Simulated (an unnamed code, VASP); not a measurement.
# WS2 (2H-WS2 monolayer) in two plane-wave programs

One calculation is typed for both programs; each brings its own data sets and cutoff. How far apart do they land?

Method: plane waves, with VASP 6.6.1 beside it; band structure at PBE with D3(BJ), single point at PBE with D3(BJ) and band structure at PBE with D3(BJ), spin-orbit coupling, in the unnamed code.

### Step 1. Set-up

The cell holds 3 atoms: 1 W and 2 S. Its edges and angles: a = 3.153 Å, b = 3.153 Å, c = 22.000 Å, α = 90.0°, β = 90.0°, γ = 120.0°. Vacuum lies along c.

As a file:

```xyz
3
Lattice="3.1526 0.0000 0.0000 -1.5763 2.7302 0.0000 0.0000 0.0000 22.0000" Properties=species:S:1:pos:R:3
W     0.0000    1.8201   11.0000
S     1.5763    0.9101    9.4247
S     1.5763    0.9101   12.5753
```

### Step 2. VASP: band structure, PBE with D3(BJ)

The same path points are solved in both programs, so levels can be compared one by one.

Lines of VASP's logs that name or quote its potential files are left out.

INCAR

```
SYSTEM = WS2
PREC = Normal
ENCUT = 350
EDIFF = 1E-06
NELM = 120
ISMEAR = 0
SIGMA = 0.03
LREAL = .FALSE.
ALGO = Fast
GGA = PE
IVDW = 12
NBANDS = 15
LASPH = .TRUE.
LORBIT = 11
LWAVE = .FALSE.
LCHARG = .TRUE.
IDIPOL = 3
LDIPOL = .TRUE.
DIPOL = 0.5 0.5 0.5
LVHAR = .TRUE.
LVACPOTAV = .TRUE.
NEDOS = 1500
LELF = .TRUE.
```

POSCAR

```
WS2
1.0
    3.1525819104      0.0000000000      0.0000000000
   -1.5762909552      2.7302160219      0.0000000000
    0.0000000000      0.0000000000     22.0000000000
W S
1 2
Direct
    0.3333333333      0.6666666667      0.5000000000
    0.6666666667      0.3333333333      0.4283955868
    0.6666666667      0.3333333333      0.5716044132
```

KPOINTS

```
Automatic mesh
0
Gamma
12 12 1
0 0 0
```

KPOINTS_OPT

```
Line mode
14
Line-mode
Reciprocal
  0.00000000   0.00000000   0.00000000 GAMMA
  0.50000000   0.00000000   0.00000000 M

  0.50000000   0.00000000   0.00000000 M
  0.33333333   0.33333333   0.00000000 K

  0.33333333   0.33333333   0.00000000 K
  0.00000000   0.00000000   0.00000000 GAMMA
```

PAW data sets: W and S (PBE family, release 64).

The run is started by

```sh
$ mpirun -np 4 vasp_std
```

Numbers of over 12 decimals in the logs are rounded to 6 here.

Log:

```text
[banner, memory and clock lines left out]
running    4 mpi-ranks, on    1 nodes
 distrk:  each k-point on    4 cores,    1 groups
 distr:  one band on    1 cores,    4 groups

 POSCAR found type information on POSCAR W S
 POSCAR found :  2 types and       3 ions
 LDA part: xc-table for (Slater+PW92), standard interpolation
|                                                                             |
|           W    W    AA    RRRRR   N    N  II  N    N   GGGG   !!!           |
|           W    W   A  A   R    R  NN   N  II  NN   N  G    G  !!!           |
|           W    W  A    A  R    R  N N  N  II  N N  N  G       !!!           |
|           W WW W  AAAAAA  RRRRR   N  N N  II  N  N N  G  GGG   !            |
|           WW  WW  A    A  R   R   N   NN  II  N   NN  G    G                |
|           W    W  A    A  R    R  N    N  II  N    N   GGGG   !!!           |
|                                                                             |
|     The number of bands has been changed from the values supplied in        |
|     The orbitals not found in the WAVECAR file will be initialized with     |
|     random numbers, which is usually adequate. For correlated               |
|     calculations, however, you should redo the groundstate calculation.     |
|     I found NBANDS = 15. Now, NBANDS = 16.                                  |
|                                                                             |

 POSCAR, INCAR and KPOINTS ok, starting setup
 FFT: planning ... GRIDC
 FFT: planning ... GRID_SOFT
 FFT: planning ... GRID
 WAVECAR not read
 entering main loop
       N       E                     dE             d eps       ncg     rms          rms(c)
DAV:   1     0.108291156522E+03    0.10829E+03   -0.51680E+03   608   0.614E+02
DAV:   2    -0.127072261976E+02   -0.12100E+03   -0.11151E+03   912   0.154E+02
DAV:   3    -0.249232425152E+02   -0.12216E+02   -0.12092E+02   872   0.583E+01
DAV:   4    -0.251399582535E+02   -0.21672E+00   -0.21622E+00   760   0.943E+00
DAV:   5    -0.251453340745E+02   -0.53758E-02   -0.53750E-02   912   0.138E+00    0.286E+01
RMM:   6    -0.238901294943E+02    0.12552E+01   -0.27033E+00   679   0.832E+00    0.116E+01
RMM:   7    -0.237147226059E+02    0.17541E+00   -0.79814E-01   696   0.536E+00    0.694E+00
RMM:   8    -0.237210872379E+02   -0.63646E-02   -0.39515E-01   748   0.357E+00    0.171E+00
RMM:   9    -0.237101507161E+02    0.10937E-01   -0.55497E-02   720   0.212E+00    0.124E+00
RMM:  10    -0.237091685790E+02    0.98214E-03   -0.15029E-02   739   0.697E-01    0.106E+00
RMM:  11    -0.237091688979E+02   -0.31897E-06   -0.27981E-03   753   0.336E-01    0.469E-01
RMM:  12    -0.237091829384E+02   -0.14040E-04   -0.72875E-04   779   0.158E-01    0.376E-01
RMM:  13    -0.237091745599E+02    0.83785E-05   -0.21691E-04   747   0.875E-02    0.132E-01
RMM:  14    -0.237093084130E+02   -0.13385E-03   -0.84399E-05   720   0.587E-02    0.385E-02
RMM:  15    -0.237095313851E+02   -0.22297E-03   -0.75939E-05   800   0.425E-02    0.823E-02
RMM:  16    -0.237095445107E+02   -0.13126E-04   -0.93298E-06   766   0.180E-02    0.749E-02
RMM:  17    -0.237096240781E+02   -0.79567E-04   -0.68854E-06   702   0.128E-02    0.432E-02
RMM:  18    -0.237096773889E+02   -0.53311E-04   -0.51844E-06   703   0.105E-02    0.211E-02
RMM:  19    -0.237096932434E+02   -0.15854E-04   -0.77097E-07   554   0.566E-03    0.368E-03
RMM:  20    -0.237097070057E+02   -0.13762E-04   -0.14458E-06   617   0.583E-03    0.137E-03
RMM:  21    -0.237097084411E+02   -0.14354E-05   -0.21691E-07   478   0.360E-03    0.469E-03
RMM:  22    -0.237097089951E+02   -0.55398E-06   -0.30558E-08   335   0.140E-03
|                                                                             |
|           W    W    AA    RRRRR   N    N  II  N    N   GGGG   !!!           |
|           W    W   A  A   R    R  NN   N  II  NN   N  G    G  !!!           |
|           W    W  A    A  R    R  N N  N  II  N N  N  G       !!!           |
|           W WW W  AAAAAA  RRRRR   N  N N  II  N  N N  G  GGG   !            |
|           WW  WW  A    A  R   R   N   NN  II  N   NN  G    G                |
|           W    W  A    A  R    R  N    N  II  N    N   GGGG   !!!           |
|                                                                             |
|     Did not find any points to average over, which means that no vacuum     |
|     field-free region was found. Please increase the size of  your cell     |
|     in the dimension of the dipole correction to obtain accurate            |
|     workfunction values.                                                    |
|                                                                             |

   1 F= -.24644627E+02 E0= -.24644627E+02  d E =-.849177E-12
 Start KPOINTS_OPT (optional k-point list driver)
k-point batch [1-19\42]
       N       E                     dE             ncg
DAV:   1    -0.241237639991E+03   -0.65182E+04      608
DAV:   2    -0.244031452270E+04   -0.21991E+04      904
DAV:   3    -0.266228256884E+04   -0.22197E+03      856
DAV:   4    -0.266607036222E+04   -0.37878E+01      760
DAV:   5    -0.266615028046E+04   -0.79918E-01      880
DAV:   6    -0.266615257627E+04   -0.22958E-02      832
DAV:   7    -0.266615268700E+04   -0.11073E-03      904
DAV:   8    -0.266615269318E+04   -0.61791E-05      760
DAV:   9    -0.266615269349E+04   -0.31298E-06      688
[...]
k-point batch [39-42\42]
       N       E                     dE             ncg
DAV:   1     0.710900420370E+04   -0.20689E+03      128
DAV:   2     0.673021811340E+04   -0.37879E+03      168
DAV:   3     0.668304403091E+04   -0.47174E+02      192
DAV:   4     0.668181821236E+04   -0.12258E+01      144
DAV:   5     0.668178583341E+04   -0.32379E-01      200
DAV:   6     0.668178555654E+04   -0.27687E-03      176
DAV:   7     0.668178554822E+04   -0.83197E-05      208
DAV:   8     0.668178554813E+04   -0.90359E-07      144
```

Hardware: 4 MPI ranks of Intel Xeon Platinum 8488C (Sapphire Rapids), shared host.

OUTCAR, selected parts (step 2):

```text
ion  position               nearest neighbor table
   1  0.333  0.667  0.500-   2 2.41   3 2.41   2 2.41   3 2.41   2 2.41   3 2.41
   2  0.667  0.333  0.428-   1 2.41   1 2.41   1 2.41
   3  0.667  0.333  0.572-   1 2.41   1 2.41   1 2.41

  LATTYP: Found a hexagonal cell.
 ALAT       =     3.1525819104
 C/A-ratio  =     6.9784071042

 Subroutine GETGRP returns: Found 12 space group operations
 (whereof 12 operations were pure point group operations)

The static configuration has the point symmetry D_3h.

 Found     19 irreducible k-points:

   k-points           NKPTS =     19   k-points in BZ     NKDIM =     19   number of bands    NBANDS=     16

   dimension x,y,z NGX =    14 NGY =   14 NGZ =  108
   dimension x,y,z NGXF=    28 NGYF=   28 NGZF=  216

   ENCUT  =  350.0 eV  25.72 Ry    5.07 a.u.   4.81  4.81 33.56*2*pi/ulx,y,z

   NELECT =      18.0000    total number of electrons

 k-points in reciprocal lattice and weights: Automatic mesh
   0.00000000  0.00000000  0.00000000       0.007
   0.08333333  0.00000000  0.00000000       0.042
   0.16666667 -0.00000000  0.00000000       0.042
   0.25000000  0.00000000  0.00000000       0.042
   0.33333333  0.00000000  0.00000000       0.042
   0.41666667  0.00000000  0.00000000       0.042
   0.50000000  0.00000000  0.00000000       0.021
   0.08333333  0.08333333  0.00000000       0.042
   0.16666667  0.08333333  0.00000000       0.083
[...]
0.33333333  0.25000000  0.00000000       0.083
   0.33333333  0.33333333  0.00000000       0.014

 dipolmoment           0.000000      0.000000      0.000000 electrons x Angstroem

 average (electrostatic) potential at core
       1 -48.1472       2 -93.9222       3 -93.9222

 E-fermi :  -2.3181

 k-point     1 :       0.0000    0.0000    0.0000
  band No.  band energies     occupation
    ...
      5      -5.2631      2.00000
      6      -4.6577      2.00000
      7      -4.0040      2.00000
      8      -4.0040      2.00000
      9      -2.6175      2.00000
     10       0.5101      0.00000
     11       0.5101      0.00000
     12       0.6383      0.00000
     13       0.6383      0.00000
     14       2.5867      0.00000
    ...

 k-point     2 :       0.0833    0.0000    0.0000
  band No.  band energies     occupation
    ...
      5      -5.1466      2.00000
      6      -5.0215      2.00000
      7      -4.1905      2.00000
      8      -3.8514      2.00000
      9      -2.6650      2.00000
     10       0.3364      0.00000
     11       0.4050      0.00000
     12       0.5327      0.00000
     13       0.7254      0.00000
     14       2.8325      0.00000
    ...

 k-point     3 :       0.1667   -0.0000    0.0000
  band No.  band energies     occupation
    ...
      5      -5.6622      2.00000
      6      -4.8256      2.00000
      7      -4.6239      2.00000
      8      -3.8783      2.00000
      9      -2.9018      2.00000
     10      -0.1055      0.00000
     11       0.3054      0.00000
     12       0.4139      0.00000
     13       1.2152      0.00000
     14       3.2924      0.00000
    ...

 Edisp (eV)   -0.93492

  Total      -0.00149    -0.00149    -0.04604     0.00000    -0.00000     0.00000
  in kB      -0.01265    -0.01265    -0.38952     0.00000    -0.00000     0.00000
  external pressure =       -0.14 kB  Pullay stress =        0.00 kB

  energy-cutoff  :      350.00
  volume of cell :      189.36
      direct lattice vectors                 reciprocal lattice vectors
     3.152581910  0.000000000  0.000000000     0.317200323  0.183135692  0.000000000
    -1.576290955  2.730216022  0.000000000     0.000000000  0.366271384  0.000000000
     0.000000000  0.000000000 22.000000000     0.000000000  0.000000000  0.045454545

 POSITION                                       TOTAL-FORCE (eV/Angst)
 -----------------------------------------------------------------------------------
     -0.00000      1.82014     11.00000        -0.000000     -0.000000     -0.000000
      1.57629      0.91007      9.42470        -0.000000      0.000000     -0.008745
      1.57629      0.91007     12.57530         0.000000     -0.000000      0.008745
 -----------------------------------------------------------------------------------
    total drift:                                0.000004     -0.000002      0.000000

  FREE ENERGIE OF THE ION-ELECTRON SYSTEM (eV)
  ---------------------------------------------------
  free  energy   TOTEN  =       -24.6446273485 eV

  energy  without entropy=      -24.6446273485  energy(sigma->0) =      -24.64462735

 vacuum level on the upper side and lower side of the slab         3.207         3.207

 total charge
# of ion       s       p       d       tot
------------------------------------------
    1        0.568   0.721   4.277   5.566
    2        1.359   2.363   0.000   3.722
    3        1.359   2.363   0.000   3.722
--------------------------------------------------
tot          3.287   5.446   4.277  13.009

[... 3 further parts left out ...]
```

This run has no spin polarisation, although W can carry a moment. The data set W keeps the semicore shell frozen, which is cheaper and a little less accurate.

(Continued in part 2 of 3.)

[Lines on the potential files, build, host, timing and source positions are cut from VASP's logs without a mark.]

[Logs are printed without paths, hosts, clocks, repeated set-up lines and the standing remarks that a program may print on its own settings, such as how far it seeks lower states.]

[Hosts, paths, dates, database ids (printed as entryN), source tags and the programs' standing remarks are cut or masked in the printed files.]
